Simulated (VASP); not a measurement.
# RbCd4P3 (P1) in VASP: single point with LDA

Aim: the single point of RbCd4P3 with LDA.

Everything below comes from runs of VASP 6.6.1. Logs are shortened: lines on timing, memory, paths and dates and some standing lists are left out, and cuts for length are marked.

### Step 1. Starting point

The typed cell holds 8 atoms: a = 4.371 Å, b = 4.355 Å, c = 10.798 Å, α = 90.02°, β = 89.77°, γ = 90.06°.

The cell was built by a generator and needn't be a form met in nature.

### Step 2. Single point, LDA

The input, INCAR:

```
SYSTEM = RbCd4P3
PREC = Accurate
ENCUT = 520
EDIFF = 1E-7
ISMEAR = 0
SIGMA = 0.0468
LREAL = .False.
LASPH = .True.
NELM = 100
ALGO = Fast
ISIF = 2
LWAVE = .False.
LCHARG = .True.
GGA = CA
LELF = .True.
LVHAR = .True.
NBANDS = 46
```

The input, KPOINTS:

```
Automatic mesh
0
Gamma
  4 4 2
  0 0 0
```

The input, POSCAR:

```
RbCd4P3
1.0
    4.3705954200     -0.0020960900      0.0085668100
   -0.0020960900      4.3550413000     -0.0008378400
    0.0212494700     -0.0020792400     10.7981286100
Rb Cd P
1 4 3
Direct
    0.9980760000      0.9480970000      0.5138870000
    0.0508460000      0.6030820000      0.1520270000
    0.5111470000      0.0019390000      0.1591860000
    0.9962000000      0.4560880000      0.8457940000
    0.5171950000      0.9669290000      0.8438330000
    0.4328040000      0.5065130000      0.3254860000
    0.5052260000      0.5406230000      0.7198700000
    0.0279720000      0.0374980000      0.0030700000
```

Potentials or basis: VASP PAW LDA potentials, release 64 (Rb_sv, Cd, P).

Launch:

```console
$ cat potpaw_LDA.64/Rb_sv/POTCAR potpaw_LDA.64/Cd/POTCAR potpaw_LDA.64/P/POTCAR > POTCAR
$ mpirun -np 1 vasp_std > vasp.out
```

OUTCAR:

```text
SYSTEM = RbCd4P3
   PREC = Accurate
   ENCUT = 520
   EDIFF = 1E-7
   ISMEAR = 0
   LREAL = .False.
   LASPH = .True.
   NELM = 100
   ISIF = 2
   GGA = CA

 ion  position               nearest neighbor table
   1  0.998  0.948  0.514-   6 3.38   7 3.56   7 3.61   6 3.69   6 3.74   6 4.03   7 4.03   7 4.07
                             5 4.13   4 4.18   2 4.19   4 4.21   5 4.23   3 4.40   3 4.44
   2  0.051  0.603  0.152-   8 2.49   6 2.55   3 2.66   3 2.93   8 2.94   3 3.30   6 3.31   4 3.38
                             3 3.52   1 4.19
   3  0.511  0.002  0.159-   2 2.66   8 2.71   8 2.82   6 2.83   6 2.86   2 2.93   2 3.30   5 3.41
                             2 3.52   1 4.40   1 4.44
   4  0.996  0.456  0.846-   8 2.50   7 2.57   7 2.63   5 2.99   8 3.05   5 3.06   5 3.12   5 3.18
                             2 3.38   1 4.18   1 4.21
   5  0.517  0.967  0.844-   7 2.29   8 2.76   7 2.84   8 2.84   4 2.99   4 3.06   4 3.12   4 3.18
                             3 3.41   1 4.13   1 4.23
   6  0.433  0.507  0.325-   2 2.55   3 2.83   3 2.86   2 3.31   1 3.38   1 3.69   1 3.74   1 4.03

   7  0.505  0.541  0.720-   5 2.29   4 2.57   4 2.63   5 2.84   1 3.56   1 3.61   1 4.03   1 4.07

   8  0.028  0.037  0.003-   2 2.49   4 2.50   3 2.71   5 2.76   3 2.82   5 2.84   2 2.94   4 3.05

  LATTYP: Found a triclinic cell.
 ALAT       =     4.3706043185
 B/A-ratio  =     2.4706308170
 C/A-ratio  =     0.9964392948
 COS(alpha) =     0.0003858859
 COS(beta)  =     0.0009612661
 COS(gamma) =     0.0039280625

  Lattice vectors:

 A1 = (   4.3705954200,  -0.0020960900,   0.0085668100)
 A2 = (   0.0212494700,  -0.0020792400,  10.7981286100)
 A3 = (   0.0020960900,  -4.3550413000,   0.0008378400)

Analysis of symmetry for initial positions (statically):
=====================================================================
 Subroutine PRICEL returns:
 Original cell was already a primitive cell.

 Routine SETGRP: Setting up the symmetry group for a
 triclinic supercell.

 Subroutine GETGRP returns: Found  1 space group operations
 (whereof  1 operations were pure point group operations)
 out of a pool of  2 trial point group operations.

The static configuration has the point symmetry C_1 .

Analysis of symmetry for dynamics (positions and initial velocities):
=====================================================================
 Subroutine PRICEL returns:
 Original cell was already a primitive cell.

 Routine SETGRP: Setting up the symmetry group for a
 triclinic supercell.

 Subroutine GETGRP returns: Found  1 space group operations
 (whereof  1 operations were pure point group operations)
 out of a pool of  2 trial point group operations.

The dynamic configuration has the point symmetry C_1 .

 Subroutine INISYM returns: Found  1 space group operations
 (whereof  1 operations are pure point group operations),
 and found     1 'primitive' translations

----------------------------------------------------------------------------------------

                                     Primitive cell

  volume of cell :     205.5321

  direct lattice vectors                    reciprocal lattice vectors
     4.370595420 -0.002096090  0.008566810     0.228802713  0.000110037 -0.000450236
    -0.002096090  4.355041300 -0.000837840     0.000110037  0.229619009  0.000043998
     0.021249470 -0.002079240 10.798128610    -0.000181515  0.000017729  0.092609000

  length of vectors
     4.370604319  4.355041885 10.798149718     0.228803182  0.229619040  0.092609180

  position of ions in fractional coordinates (direct lattice)
     0.998076000  0.948097000  0.513887000
     0.050846000  0.603082000  0.152027000
     0.511147000  0.001939000  0.159186000
     0.996200000  0.456088000  0.845794000
     0.517195000  0.966929000  0.843833000
     0.432804000  0.506513000  0.325486000
     0.505226000  0.540623000  0.719870000
     0.027972000  0.037498000  0.003070000

  ion indices of the primitive-cell ions
   primitive index   ion index
                 1           1
                 2           2
                 3           3
                 4           4
                 5           5
                 6           6
                 7           7
                 8           8

----------------------------------------------------------------------------------------

 KPOINTS: Automatic mesh

Automatic generation of k-mesh.
 Grid dimensions read from file:
 generate k-points for:    4    4    2

 Generating k-lattice:

  Cartesian coordinates                     Fractional coordinates (reciprocal lattice)
     0.057200678  0.000027509 -0.000112559     0.250000000 -0.000000000  0.000000000
     0.000027509  0.057404752  0.000010999    -0.000000000  0.250000000 -0.000000000
    -0.000090757  0.000008865  0.046304500    -0.000000000  0.000000000  0.500000000

  Length of vectors
     0.057200796  0.057404760  0.046304590

  Shift w.r.t. Gamma in fractional coordinates (k-lattice)
     0.000000000  0.000000000  0.000000000

 Subroutine IBZKPT returns following result:
 ===========================================

 Found     20 irreducible k-points:

 Following reciprocal coordinates:
            Coordinates               Weight
  0.000000  0.000000  0.000000      1.000000
  0.250000 -0.000000 -0.000000      2.000000
  0.500000 -0.000000 -0.000000      1.000000
  0.000000  0.250000  0.000000      2.000000
  0.250000  0.250000  0.000000      2.000000
  0.500000  0.250000  0.000000      2.000000
[... 12 lines left out ...]
  0.250000  0.500000  0.500000      2.000000
  0.500000  0.500000  0.500000      1.000000
   k-points           NKPTS =     20   k-points in BZ     NKDIM =     20   number of bands    NBANDS=     46
   number of dos      NEDOS =    301   number of ions     NIONS =      8
   total plane-waves  NPLWV =  92160
   dimension x,y,z NGX =    36 NGY =   32 NGZ =   80
   dimension x,y,z NGXF=    72 NGYF=   64 NGZF=  160
   ions per type =               1   4   3
   NGX,Y,Z   is equivalent  to a cutoff of  13.69, 12.22, 12.32 a.u.
   NGXF,Y,Z  is equivalent  to a cutoff of  27.39, 24.43, 24.63 a.u.
 SYSTEM =  RbCd4P3
   PREC   = accura    normal or accurate (medium, high low for compatibility)
   ISTART =      0    job   : 0-new  1-cont  2-samecut
   ICHARG =      2    charge: 1-file 2-atom 10-const
   ISPIN  =      1    spin polarized calculation?
   LNONCOLLINEAR =      F non collinear calculations
   LSORBIT =      F    spin-orbit coupling
   LASPH  =      T    aspherical Exc in radial PAW
   ENCUT  =  520.0 eV  38.22 Ry    6.18 a.u.   8.13  8.10 20.08*2*pi/ulx,y,z
   NELM   =    100;   NELMIN=  2; NELMDL= -5     # of ELM steps
   EDIFF  = 0.1E-06   stopping-criterion for ELM
   LREAL  =      F    real-space projection
   EDIFFG = 0.1E-05   stopping-criterion for IOM
   NSW    =      0    number of steps for IOM
   IBRION =     -1    ionic relax: 0-MD 1-quasi-New 2-CG
   NFREE  =      0    steps in history (QN), initial steepest desc. (CG)
   ISIF   =      2    stress and relaxation
   ISYM   =      2    0-nonsym 1-usesym 2-fastsym
   POTIM  = 0.5000    time-step for ionic-motion
   TEBEG  =    0.0;   TEEND  =   0.0 temperature during run
   PSTRESS=    0.0 pullay stress
   NELECT =      72.0000    total number of electrons
   NUPDOWN=      -1.0000    fix difference up-down
   EMIN   =  10.00;   EMAX   =-10.00  energy-range for DOS
   EFERMI =   0.00;   METHOD = LEGACY
   ISMEAR =     0;   SIGMA  =   0.05  broadening in eV -4-tet -1-fermi 0-gaus
   EFERMI_NEDOS =   21; number of points for ismear=-14 and -15
   IALGO  =     68    algorithm
   IMIX   =      4    mixing-type and parameters
     AMIX     =   0.40;   BMIX     =  1.00
     AMIX_MAG =   1.60;   BMIX_MAG =  1.00
  volume/ion in A,a.u.               =      25.69       173.37
  Fermi-wavevector in a.u.,A,eV,Ry     =   1.154053  2.180844 18.120764  1.331839
  Thomas-Fermi vector in A             =   2.290693
   LORBIT       =      0    0 simple, 1 ext, 2 COOP (PROOUT), +10 PAW based schemes
   GGA     = CA    functional components
   LHFCALC =     F    Hartree Fock is set to
   AEXX    =    0.0000 exact exchange contribution
   IVDW    =     0    specifies the selected vdW correction
   LEPSILON=     F    determine dielectric tensor
   LRPA    =     F    only Hartree local field effects (RPA)
 non-spin polarized calculation
 RMM-DIIS sequential band-by-band and
 Gauss-broadening in eV      SIGMA  =   0.05
  energy-cutoff  :      520.00
  volume of cell :      205.53
 maximum number of plane-waves:      5572
 NGX is ok and might be reduce to    36
   NGX = 17   NGY = 17   NGZ = 41

 number of electron      72.0000001 magnetization

 Free energy of the ion-electron system (eV)
  ---------------------------------------------------
  ext. energy  EPLUGINS =         0.00000000
  ---------------------------------------------------
  free energy    TOTEN  =       -24.80760465 eV

  energy without entropy =      -24.80608840  energy(sigma->0) =      -24.80684653

 E-fermi :   2.4722     XC(G=0):  -9.6049

 val. band max:        2.4277905614   @ k =   0.0000   0.5000   0.0000
 cond. band min:       2.4974725985   @ k =   0.0000   0.0000   0.0000
 fundamental gap:      0.0696820371
 Fermi energy:         2.4722157961

 k-point     1 :       0.0000    0.0000    0.0000
  band No.  band energies     occupation
      1     -24.6900      2.00000
      2      -9.4797      2.00000
      3      -9.1432      2.00000
      4      -8.8229      2.00000
      5      -8.7753      2.00000
      6      -8.7398      2.00000
[... 38 lines left out ...]
     45       6.9341      0.00000
     46       7.2994      0.00000

 k-point     2 :       0.2500   -0.0000   -0.0000
  band No.  band energies     occupation
      1     -24.6850      2.00000
      2      -9.3140      2.00000
      3      -9.0740      2.00000
      4      -8.9326      2.00000
      5      -8.7765      2.00000
      6      -8.6993      2.00000
[... 874 lines left out ...]
 k-point    20 :       0.5000    0.5000    0.5000
  band No.  band energies     occupation
      1     -24.6700      2.00000
      2      -9.0240      2.00000
      3      -9.0044      2.00000
      4      -8.9783      2.00000
      5      -8.8358      2.00000
      6      -8.6803      2.00000
[... 38 lines left out ...]
     45       8.2405      0.00000
     46       8.4740      0.00000

------------------------ aborting loop because EDIFF is reached ----------------------------------------

  FORCE on cell =-STRESS in cart. coord.  units (eV):
  Direction    XX          YY          ZZ          XY          YZ          ZX
  --------------------------------------------------------------------------------------
  -------------------------------------------------------------------------------------
  Total       -0.7809322      1.8443031     -2.9369685      0.7811727      1.1062118      1.5145644
  in kB       -6.0875750     14.3768348    -22.8944536      6.0894495      8.6232161     11.8064336
  external PRESSURE =      -4.8683979 kB  Pullay stress =       0.0000000 kB

 VOLUME and BASIS-vectors are now :
 -----------------------------------------------------------------------------
  energy-cutoff  :      520.00
  volume of cell :      205.53
      direct lattice vectors                 reciprocal lattice vectors
     4.370595420 -0.002096090  0.008566810     0.228802713  0.000110037 -0.000450236
    -0.002096090  4.355041300 -0.000837840     0.000110037  0.229619009  0.000043998
     0.021249470 -0.002079240 10.798128610    -0.000181515  0.000017729  0.092609000

 POSITION                                       TOTAL-FORCE (eV/Angst)
 -----------------------------------------------------------------------------------
      4.37112      4.12584      5.55677        -0.064221      0.079715     -0.195475
      0.22419      2.62602      1.64154        -0.863424     -1.677145      1.017284
      2.23740      0.00704      1.72329         0.692741      1.049607      1.169505
      4.37100      1.98244      9.14114         0.204518      0.557907     -0.475702
      2.27635      4.20818      9.11544        -0.040922      1.867119      1.065008
      1.89747      2.20430      3.51792         0.500447     -0.059962     -1.641434
      2.22230      2.35188      7.77712        -0.218815     -2.019807     -1.039137
      0.12224      0.16324      0.03336        -0.210325      0.202565      0.099950
 -----------------------------------------------------------------------------------
    total drift:                               -0.000018      0.000383      0.000319

  FREE ENERGIE OF THE ION-ELECTRON SYSTEM (eV)
  ---------------------------------------------------
  free  energy   TOTEN  =       -24.8076046500 eV

  energy  without entropy=      -24.8060884041  energy(sigma->0) =      -24.80684653
```

It took 6.7 min on 1 thread of AMD EPYC 7R13 (Zen 3), shared host; peak memory 0.29 GiB.

What came out:

| Quantity | Value |
| --- | --- |
| Free energy | -24.8076 eV |
| Pressure | -0.5 GPa |
| Largest force | 2.282 eV/Å |
| Band gap on the k mesh | 0.07 eV, indirect (least direct gap 0.10 eV) |

Forces on the atoms (eV/Å):
```
Rb  -0.064  0.080 -0.195
Cd  -0.863 -1.677  1.017
Cd   0.693  1.050  1.170
Cd   0.205  0.558 -0.476
Cd  -0.041  1.867  1.065
P    0.500 -0.060 -1.641
P   -0.219 -2.020 -1.039
P   -0.210  0.203  0.100
```

Caveat: forces of over 1 eV/Å show positions far from the minimum, so gaps and moduli don't describe the material at rest.
